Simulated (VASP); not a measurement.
NaSiPd3:

```xyz
5
Lattice="4.2183 0.0000 0.0000 0.0000 4.2183 0.0000 0.0000 0.0000 4.2183" Properties=species:S:1:pos:R:3 pbc="T T T"
Na    0.0000    0.0000    0.0000
Pd    0.0000    2.1092    2.1092
Pd    2.1092    0.0000    2.1092
Pd    2.1092    2.1092    0.0000
Si    2.1092    2.1092    2.1092
```

The cell was built by a generator and needn't be a form met in nature.

Base run:

```yaml
Program: VASP 6.6.1
Functional: PBE
Potentials_or_basis: VASP PAW PBE potentials, release 64 (Na_pv, Pd, Si)
Cutoff: 520 eV
k_mesh: 6 × 6 × 6
Occupations: fermi-dirac, width 0.0351 eV
Spin: no spin polarisation
```

Its results: band gap on the k mesh none (metal or under the smearing width); pressure 37.2 GPa.

Question: The run is repeated on the same cell with these changes: k mesh from 6 × 6 × 6 to 4 × 4 × 4; further incar settings from ALGO = Normal; EDIFF = 1e-06; NBANDS = 28 to ALGO = Fast; EDIFF = 1e-06; NBANDS = 28. What comes out?

Answer: Band gap on the k mesh none (metal or under the smearing width); pressure 37.9 GPa.

Caveats: some runs use coarse meshes; the pressure on the cell as given is tens of GPa.

Cost: of two timed runs behind this (PBE single point; inputs of 5 atoms), the shorter took 18 s of wall time and the longer 24 s, on one MPI rank of Intel Xeon Platinum 8488C (Sapphire Rapids). Launch command: `mpirun -np 1 vasp_std > vasp.out`. The hosts were shared, so the times are rough.
